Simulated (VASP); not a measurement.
OSZICAR of a VASP run on MnI₂ (space group P-3m1):

File OSZICAR:
```
       N       E                     dE             d eps       ncg     rms          rms(c)
DAV:   1     0.124966195984E+03    0.12497E+03   -0.10419E+04  1104   0.802E+02
DAV:   2    -0.372246234138E+01   -0.12869E+03   -0.12349E+03  1076   0.227E+02
DAV:   3    -0.119093504092E+02   -0.81869E+01   -0.81404E+01  1034   0.588E+01
DAV:   4    -0.121108293498E+02   -0.20148E+00   -0.20139E+00  1246   0.939E+00
DAV:   5    -0.121130962776E+02   -0.22669E-02   -0.22666E-02  1059   0.906E-01    0.101E+01
DAV:   6    -0.126468196086E+02   -0.53372E+00   -0.93390E+00   956   0.337E+01    0.103E+01
DAV:   7    -0.131536042986E+02   -0.50678E+00   -0.77656E-01  1068   0.733E+00    0.561E+00
DAV:   8    -0.131305985857E+02    0.23006E-01   -0.77811E-02   995   0.236E+00    0.351E+00
DAV:   9    -0.131486742636E+02   -0.18076E-01   -0.25731E-02   987   0.153E+00    0.607E-01
DAV:  10    -0.131490046463E+02   -0.33038E-03   -0.55097E-03  1028   0.699E-01    0.272E-01
DAV:  11    -0.131491862769E+02   -0.18163E-03   -0.31274E-04  1012   0.163E-01    0.159E-01
DAV:  12    -0.131492396988E+02   -0.53422E-04   -0.13317E-04   976   0.961E-02    0.598E-02
DAV:  13    -0.131492648974E+02   -0.25199E-04   -0.38679E-05  1084   0.619E-02    0.206E-02
DAV:  14    -0.131492664409E+02   -0.15435E-05   -0.38203E-06  1025   0.156E-02    0.789E-03
DAV:  15    -0.131492671469E+02   -0.70598E-06   -0.88144E-07   566   0.856E-03
   1 F= -.13149267E+02 E0= -.13149267E+02  d E =-.154684E-10  mag=     5.0000
```

### Question
Which electronic solver shows in the log?

### Answer
It is blocked Davidson (ALGO = Normal, or the opening steps of other solvers). The INCAR had ALGO = Normal.

### Question
How was spin treated?

### Answer
Collinear spin (ISPIN = 2): the summary line carries one mag value, 5.00 μB in the cell.

### Question
Can the final energy be trusted as converged?

### Answer
Self-consistency was reached. It stopped with EDIFF = 1E-6, NELM = 100 (PBEsol GGA + U (Dudarev), plane waves, VASP's PBE PAW potentials (set 64)).  The run has a spin-polarised start. Other spin orders were not tried in this run.

The structure comes from a computed database's MnI2 entry (P-3m1); how it stands against other phases isn't given here. The cell was not relaxed at this level. The run is one of a series of settings (LDAU = .TRUE., LDAUJ = 0 0, LDAUL = 2 -1, LDAUTYPE = 2, LDAUU = 4.0 0 against the base run), some of them coarse on purpose.
